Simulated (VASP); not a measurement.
# Ca3Mg13O16 (P1) in VASP: single point with PBEsol

Aim: the single point of Ca3Mg13O16 with PBEsol.

All numbers are computed with VASP 6.6.1; they aren't measurements. Logs are shortened: lines on timing, memory, paths and dates and some standing lists are left out, and cuts for length are marked.

## (1) The cell of the first run

The typed cell holds 64 atoms: a = 8.683 Å, b = 8.683 Å, c = 8.683 Å, α = 90.00°, β = 90.00°, γ = 90.00°.

## (2) Single point, PBEsol

File INCAR:

```
  PREC = Accurate
  ENCUT = 520
  EDIFF = 1E-6
  ISMEAR = -1
  SIGMA = 0.05
  LREAL = Auto
  LASPH = T
  NELM = 60
  ALGO = Normal
  ISIF = 2
  LWAVE = F
  LCHARG = F
  GGA = PS
  NBANDS = 190
  ISYM = 0
```

File KPOINTS:

```
Automatic mesh
0
Gamma
  1 1 1
  0.25 0.25 0.25
```

File POSCAR:

```
Ca3Mg13O16
1.0
    8.6833675946      0.0000000000      0.0000000000
    0.0000000000      8.6833675946      0.0000000000
    0.0000000000      0.0000000000      8.6833675946
O Mg Ca
32 26 6
Direct
    0.2408520000      0.0027500000      0.9999140000
    0.2508690000      0.0010970000      0.4999450000
    0.2605940000      0.4978330000      0.0000550000
    0.2619540000      0.4994530000      0.5007190000
    0.7603990000      0.0121330000      0.9994890000
    0.7487000000      0.0024680000      0.4996590000
    0.7374920000      0.4881320000      0.0003990000
    0.7363450000      0.4973840000      0.5000460000
    0.0029600000      0.2397020000      0.0143870000
    0.0006890000      0.2381370000      0.4875400000
    0.0125780000      0.7623160000      0.0143070000
    0.0029410000      0.7632520000      0.4878800000
    0.4975340000      0.2593120000      0.0038470000
    0.4987520000      0.2495270000      0.4974460000
    0.4886580000      0.7396290000      0.0041140000
    0.4973770000      0.7506580000      0.4974870000
    0.9998290000      0.0004600000      0.2524300000
    0.9993140000      0.0005610000      0.7462440000
    0.9990170000      0.5009920000      0.2508800000
    0.9959080000      0.5007810000      0.7507530000
    0.4998020000      0.0000930000      0.2612780000
    0.4996240000      0.0001580000      0.7379120000
    0.4993850000      0.4999960000      0.2529000000
    0.4997370000      0.5001670000      0.7477890000
    0.2527630000      0.2503110000      0.2513660000
    0.2626530000      0.2505290000      0.7494030000
    0.2528080000      0.7502970000      0.2528760000
    0.2625890000      0.7500650000      0.7479070000
    0.7465540000      0.2499850000      0.2525610000
    0.7358420000      0.2499300000      0.7471210000
    0.7466730000      0.7502980000      0.2617210000
    0.7358730000      0.7506400000      0.7376940000
    0.0025430000      0.0029990000      0.0073950000
    0.0004310000      0.0008580000      0.4950800000
    0.4988680000      0.0007960000      0.4990450000
    0.4975010000      0.4977630000      0.0016680000
    0.4989640000      0.4995670000      0.4990190000
    0.2534120000      0.2501300000      0.0044140000
    0.2557190000      0.2474780000      0.4969520000
    0.2525960000      0.7504560000      0.0045650000
    0.2554950000      0.7535300000      0.4970590000
    0.7452050000      0.2501440000      0.0046730000
    0.7426590000      0.2475460000      0.4969100000
    0.7423460000      0.7537130000      0.4977340000
    0.2484170000      0.0008500000      0.2538200000
    0.2532680000      0.0009370000      0.7461710000
    0.2560350000      0.4998570000      0.2514190000
    0.2623010000      0.4999230000      0.7499390000
    0.7515520000      0.0032620000      0.2568430000
    0.7460470000      0.0038670000      0.7426660000
    0.7429900000      0.4970210000      0.2542960000
    0.7376230000      0.4963510000      0.7463210000
    0.0003620000      0.2449730000      0.2512320000
    0.0036790000      0.7560280000      0.2531080000
    0.4989820000      0.2522600000      0.2533570000
    0.4990820000      0.2522680000      0.7460270000
    0.4970100000      0.7478480000      0.2558760000
    0.4977040000      0.7479340000      0.7424490000
    0.0015840000      0.4982010000      0.0037920000
    0.9995390000      0.5003710000      0.4977750000
    0.4982640000      0.0015690000      0.0000770000
    0.7479360000      0.7500710000      0.0022730000
    0.9996540000      0.2475910000      0.7507390000
    0.0019920000      0.7535790000      0.7482500000
```

Potentials or basis: VASP PAW PBE potentials, release 64 (O, Mg, Ca_sv).

Started as:

```sh
$ cat potpaw_PBE.64/O/POTCAR potpaw_PBE.64/Mg/POTCAR potpaw_PBE.64/Ca_sv/POTCAR > POTCAR
$ mpirun -np 1 vasp_std > vasp.out
```

OUTCAR:

```text
PREC = Accurate
   ENCUT = 520
   EDIFF = 1E-6
   ISMEAR = -1
   LREAL = Auto
   LASPH = T
   NELM = 60
   ISIF = 2
   GGA = PS
   ISYM = 0

 ion  position               nearest neighbor table
   1  0.241  0.003  1.000-  33 2.07  38 2.15  40 2.19  45 2.21  46 2.21  61 2.24
   2  0.251  0.001  0.500-  45 2.14  46 2.14  39 2.14  41 2.15  35 2.15  34 2.18
   3  0.261  0.498  0.000-  36 2.06  38 2.15  48 2.17  47 2.18  40 2.20  59 2.25
   4  0.262  0.499  0.501-  37 2.06  48 2.16  47 2.17  39 2.19  41 2.21  60 2.28
   5  0.760  0.012  0.999-  42 2.07  33 2.11  50 2.23  49 2.24  61 2.28  62 2.28
   6  0.749  0.002  0.500-  49 2.11  50 2.11  43 2.13  44 2.16  35 2.17  34 2.19
[... 76 lines left out ...]
  58  0.498  0.748  0.742-  28 2.04  32 2.07  16 2.13  24 2.15  22 2.19  15 2.27  48 2.97  41 2.99
                            44 3.01  52 3.02  37 3.02  35 3.05  46 3.05  50 3.10  40 3.12  36 3.13
  59  0.002  0.498  0.004-  19 2.15  20 2.20   9 2.25   3 2.25   7 2.30  11 2.30  38 3.07  53 3.07
                            47 3.08  40 3.09  63 3.09  42 3.10  62 3.10  54 3.11  51 3.13  64 3.14
  60  1.000  0.500  0.498-  19 2.14  20 2.20   4 2.28  10 2.28  12 2.28   8 2.29  51 3.07  54 3.07
                            53 3.08  47 3.09  64 3.09  63 3.11  39 3.13  41 3.13  43 3.13  44 3.13
  61  0.498  0.002  0.000-   1 2.24  13 2.24  21 2.27  15 2.28  22 2.28   5 2.28  38 3.03  42 3.04
                            40 3.05  46 3.06  62 3.08  45 3.09  55 3.09  56 3.10  50 3.10  57 3.13
  62  0.748  0.750  0.002-  31 2.25  15 2.25   7 2.28   5 2.28  32 2.30  11 2.30  61 3.08  36 3.09
                            57 3.10  51 3.10  59 3.10  54 3.11  33 3.12  49 3.12  64 3.12  52 3.13
  63  1.000  0.248  0.751-  18 2.15  20 2.20  26 2.28  10 2.29   9 2.29  30 2.29  50 3.06  46 3.07
                            33 3.08  34 3.09  59 3.09  60 3.11  38 3.12  42 3.12  39 3.13  43 3.14
  64  0.002  0.754  0.748-  18 2.14  20 2.20  12 2.26  28 2.26  32 2.31  11 2.31  46 3.06  34 3.07
                            60 3.09  41 3.10  50 3.11  40 3.11  62 3.12  33 3.12  44 3.13  59 3.14

IMPORTANT INFORMATION: All symmetrisations will be switched off!
NOSYMM: (Re-)initialisation of all symmetry stuff for point group C_1.

----------------------------------------------------------------------------------------

                                     Primitive cell

  volume of cell :     654.7335

  direct lattice vectors                    reciprocal lattice vectors
     8.683367595  0.000000000  0.000000000     0.115162693  0.000000000  0.000000000
     0.000000000  8.683367595  0.000000000     0.000000000  0.115162693  0.000000000
     0.000000000  0.000000000  8.683367595     0.000000000  0.000000000  0.115162693

  length of vectors
     8.683367595  8.683367595  8.683367595     0.115162693  0.115162693  0.115162693

  position of ions in fractional coordinates (direct lattice)
     0.240852000  0.002750000  0.999914000
     0.250869000  0.001097000  0.499945000
     0.260594000  0.497833000  0.000055000
     0.261954000  0.499453000  0.500719000
     0.760399000  0.012133000  0.999489000
     0.748700000  0.002468000  0.499659000
[... 56 lines left out ...]
     0.999654000  0.247591000  0.750739000
     0.001992000  0.753579000  0.748250000

  ion indices of the primitive-cell ions
   primitive index   ion index
                 1           1
                 2           2
                 3           3
                 4           4
                 5           5
                 6           6
[... 56 lines left out ...]
                63          63
                64          64

----------------------------------------------------------------------------------------

 KPOINTS: Automatic mesh

Automatic generation of k-mesh.
 Grid dimensions read from file:
 generate k-points for:    1    1    1

 Generating k-lattice:

  Cartesian coordinates                     Fractional coordinates (reciprocal lattice)
     0.115162693  0.000000000  0.000000000     1.000000000  0.000000000  0.000000000
     0.000000000  0.115162693  0.000000000     0.000000000  1.000000000  0.000000000
     0.000000000  0.000000000  0.115162693     0.000000000  0.000000000  1.000000000

  Length of vectors
     0.115162693  0.115162693  0.115162693

  Shift w.r.t. Gamma in fractional coordinates (k-lattice)
     0.250000000  0.250000000  0.250000000

 Subroutine IBZKPT returns following result:
 ===========================================

 Found      4 irreducible k-points:

 Following reciprocal coordinates:
            Coordinates               Weight
  0.250000  0.250000  0.250000      2.000000
 -0.250000  0.250000  0.250000      2.000000
 -0.250000 -0.250000  0.250000      2.000000
  0.250000 -0.250000  0.250000      2.000000
   k-points           NKPTS =      4   k-points in BZ     NKDIM =      4   number of bands    NBANDS=    190
   number of dos      NEDOS =    301   number of ions     NIONS =     64
   total plane-waves  NPLWV = 343000
   dimension x,y,z NGX =    70 NGY =   70 NGZ =   70
   dimension x,y,z NGXF=   140 NGYF=  140 NGZF=  140
   ions per type =              32  26   6
   NGX,Y,Z   is equivalent  to a cutoff of  13.40, 13.40, 13.40 a.u.
   NGXF,Y,Z  is equivalent  to a cutoff of  26.80, 26.80, 26.80 a.u.
 SYSTEM =  unknown system
   PREC   = accura    normal or accurate (medium, high low for compatibility)
   ISTART =      0    job   : 0-new  1-cont  2-samecut
   ICHARG =      2    charge: 1-file 2-atom 10-const
   ISPIN  =      1    spin polarized calculation?
   LNONCOLLINEAR =      F non collinear calculations
   LSORBIT =      F    spin-orbit coupling
   LASPH  =      T    aspherical Exc in radial PAW
   ENCUT  =  520.0 eV  38.22 Ry    6.18 a.u.  16.15 16.15 16.15*2*pi/ulx,y,z
   NELM   =     60;   NELMIN=  2; NELMDL= -5     # of ELM steps
   EDIFF  = 0.1E-05   stopping-criterion for ELM
   LREAL  =      T    real-space projection
   EDIFFG = 0.1E-04   stopping-criterion for IOM
   NSW    =      0    number of steps for IOM
   IBRION =     -1    ionic relax: 0-MD 1-quasi-New 2-CG
   NFREE  =      0    steps in history (QN), initial steepest desc. (CG)
   ISIF   =      2    stress and relaxation
   ISYM   =      0    0-nonsym 1-usesym 2-fastsym
   POTIM  = 0.5000    time-step for ionic-motion
   TEBEG  =    0.0;   TEEND  =   0.0 temperature during run
   PSTRESS=    0.0 pullay stress
   NELECT =     304.0000    total number of electrons
   NUPDOWN=      -1.0000    fix difference up-down
   EMIN   =  10.00;   EMAX   =-10.00  energy-range for DOS
   EFERMI =   0.00;   METHOD = LEGACY
   ISMEAR =    -1;   SIGMA  =   0.05  broadening in eV -4-tet -1-fermi 0-gaus
   EFERMI_NEDOS =   21; number of points for ismear=-14 and -15
   IALGO  =     38    algorithm
   IMIX   =      4    mixing-type and parameters
     AMIX     =   0.40;   BMIX     =  1.00
     AMIX_MAG =   1.60;   BMIX_MAG =  1.00
  volume/ion in A,a.u.               =      10.23        69.04
  Fermi-wavevector in a.u.,A,eV,Ry     =   1.267684  2.395576 21.864888  1.607024
  Thomas-Fermi vector in A             =   2.400819
   LORBIT       =      0    0 simple, 1 ext, 2 COOP (PROOUT), +10 PAW based schemes
   GGA     = PS    functional components
   LHFCALC =     F    Hartree Fock is set to
   AEXX    =    0.0000 exact exchange contribution
   IVDW    =     0    specifies the selected vdW correction
   LEPSILON=     F    determine dielectric tensor
   LRPA    =     F    only Hartree local field effects (RPA)
 non-spin polarized calculation
  energy-cutoff  :      520.00
  volume of cell :      654.73
 maximum number of plane-waves:     17617
 NGX is ok and might be reduce to    70
   NGX = 33   NGY = 33   NGZ = 33

 number of electron     303.9999973 magnetization

 Free energy of the ion-electron system (eV)
  ---------------------------------------------------
  ext. energy  EPLUGINS =         0.00000000
  ---------------------------------------------------
  free energy    TOTEN  =      -401.32704473 eV

  energy without entropy =     -401.32704473  energy(sigma->0) =     -401.32704473

 E-fermi :   3.9615     XC(G=0): -11.1583

 val. band max:        2.7107028787   @ k =   0.2500  -0.2500   0.2500
 cond. band min:       7.9115113822   @ k =   0.2500   0.2500   0.2500
 fundamental gap:      5.2008085035
 Fermi energy:         3.9615151955

 k-point     1 :       0.2500    0.2500    0.2500
  band No.  band energies     occupation
      1     -33.9377      2.00000
      2     -33.7043      2.00000
      3     -33.5633      2.00000
      4     -33.5307      2.00000
      5     -33.4564      2.00000
      6     -33.4274      2.00000
[... 156 lines left out ...]
    163       9.9363      0.00000
    164      10.0261      0.00000

 k-point     2 :      -0.2500    0.2500    0.2500
  band No.  band energies     occupation
      1     -33.9377      2.00000
      2     -33.7043      2.00000
      3     -33.5633      2.00000
      4     -33.5307      2.00000
      5     -33.4564      2.00000
      6     -33.4274      2.00000
[... 156 lines left out ...]
    163       9.9326      0.00000
    164      10.0976      0.00000

 k-point     3 :      -0.2500   -0.2500    0.2500
  band No.  band energies     occupation
      1     -33.9377      2.00000
      2     -33.7043      2.00000
      3     -33.5633      2.00000
      4     -33.5307      2.00000
      5     -33.4564      2.00000
      6     -33.4274      2.00000
[... 156 lines left out ...]
    163       9.8859      0.00000
    164      10.0461      0.00000

 k-point     4 :       0.2500   -0.2500    0.2500
  band No.  band energies     occupation
      1     -33.9377      2.00000
      2     -33.7043      2.00000
      3     -33.5633      2.00000
      4     -33.5307      2.00000
      5     -33.4564      2.00000
      6     -33.4274      2.00000
[... 156 lines left out ...]
    163       9.9160      0.00000
    164      10.1024      0.00000
 [bands above 164 left out]

------------------------ aborting loop because EDIFF is reached ----------------------------------------

  FORCE on cell =-STRESS in cart. coord.  units (eV):
  Direction    XX          YY          ZZ          XY          YZ          ZX
  --------------------------------------------------------------------------------------
  -------------------------------------------------------------------------------------
  Total       -2.7659579      0.5391634      0.6474193      0.8868701      0.0014560      0.4519255
  in kB       -6.7684868      1.3193695      1.5842791      2.1702314      0.0035630      1.1058925
  external PRESSURE =      -1.2882794 kB  Pullay stress =       0.0000000 kB

 VOLUME and BASIS-vectors are now :
 -----------------------------------------------------------------------------
  energy-cutoff  :      520.00
  volume of cell :      654.73
      direct lattice vectors                 reciprocal lattice vectors
     8.683367595  0.000000000  0.000000000     0.115162693  0.000000000  0.000000000
     0.000000000  8.683367595  0.000000000     0.000000000  0.115162693  0.000000000
     0.000000000  0.000000000  8.683367595     0.000000000  0.000000000  0.115162693

 POSITION                                       TOTAL-FORCE (eV/Angst)
 -----------------------------------------------------------------------------------
      2.09141      0.02388      8.68262        -0.052965      0.005118     -0.004334
      2.17839      0.00953      4.34121        -0.002409      0.000583      0.003317
      2.26283      4.32287      0.00048         0.045841     -0.000889      0.001776
      2.27464      4.33693      4.34793         0.034427      0.002223      0.003143
      6.60282      0.10536      8.67893         0.053169      0.047759     -0.001082
      6.50124      0.02143      4.33872        -0.000113     -0.001883      0.002101
[... 56 lines left out ...]
      8.68036      2.14992      6.51894        -0.002509      0.009496      0.004959
      0.01730      6.54360      6.49733        -0.002041     -0.012496      0.006278
 -----------------------------------------------------------------------------------
    total drift:                               -0.012259     -0.003315     -0.002278

  FREE ENERGIE OF THE ION-ELECTRON SYSTEM (eV)
  ---------------------------------------------------
  free  energy   TOTEN  =      -401.3270447260 eV

  energy  without entropy=     -401.3270447259  energy(sigma->0) =     -401.32704473
```

Run time: 27 min. Hardware: 1 thread of AMD EPYC 7R43 (Zen 3), shared host; peak memory 0.85 GiB.

What came out:

| Property | Result |
| --- | --- |
| Free energy | -401.3270 eV |
| Pressure | -0.1 GPa |
| Largest force | 0.078 eV/Å |
| Band gap on the k mesh | 5.20 eV |

Forces on the atoms (eV/Å):
```
O   -0.053  0.005 -0.004
O   -0.002  0.001  0.003
O    0.046 -0.001  0.002
O    0.034  0.002  0.003
O    0.053  0.048 -0.001
O    0.000 -0.002  0.002
O   -0.039 -0.045 -0.003
O   -0.037 -0.005 -0.002
O    0.005 -0.049  0.042
O   -0.001 -0.042 -0.045
O    0.047  0.043  0.045
O    0.004  0.042 -0.041
O   -0.003  0.051  0.001
O   -0.005 -0.001 -0.002
O   -0.047 -0.052  0.000
O   -0.003  0.000 -0.006
O    0.002 -0.001  0.004
O   -0.003  0.003  0.002
O   -0.002  0.002  0.000
O   -0.010  0.003  0.003
O    0.005  0.000  0.043
O    0.000 -0.003 -0.038
O    0.000  0.002  0.000
O    0.001  0.001 -0.003
O   -0.004  0.001 -0.002
O    0.043  0.000  0.005
O   -0.001 -0.002 -0.002
O    0.043  0.001  0.006
O    0.005  0.002 -0.005
O   -0.039 -0.003  0.003
O    0.007  0.001  0.048
O   -0.042 -0.006 -0.046
Mg   0.004  0.003  0.009
Mg  -0.001  0.000 -0.010
Mg   0.000  0.001  0.000
Mg  -0.004 -0.002 -0.001
Mg  -0.001 -0.001  0.000
Mg   0.000  0.001  0.004
Mg   0.007 -0.003 -0.005
Mg   0.000 -0.001  0.003
Mg   0.006  0.002 -0.004
Mg  -0.002  0.000  0.006
Mg  -0.006 -0.001 -0.005
Mg  -0.008  0.003 -0.002
Mg  -0.005  0.000  0.002
Mg   0.004 -0.002 -0.001
Mg   0.008  0.001 -0.003
Mg   0.013  0.000 -0.001
Mg   0.003  0.006  0.007
Mg  -0.002  0.006 -0.010
Mg  -0.008 -0.008  0.004
Mg  -0.011 -0.003  0.000
Mg  -0.001 -0.008 -0.001
Mg   0.006  0.009 -0.002
Mg   0.002  0.003  0.001
Mg   0.000  0.004 -0.004
Mg  -0.006 -0.003  0.008
Mg  -0.003 -0.003 -0.006
Ca  -0.004  0.006 -0.012
Ca  -0.003  0.003  0.011
Ca   0.006 -0.005 -0.003
Ca   0.009 -0.001 -0.008
Ca  -0.003  0.009  0.005
Ca  -0.002 -0.012  0.006
```

Stress tensor (GPa, compression positive):
```
-0.68  0.22  0.11
 0.22  0.13  0.00
 0.11  0.00  0.16
```

Caveat: the k points lie up to 0.72 Å⁻¹ apart; the PAW data sets were made with another functional, which shifts forces and pressure a little; a shifted mesh leaves out Γ, where band edges can lie.
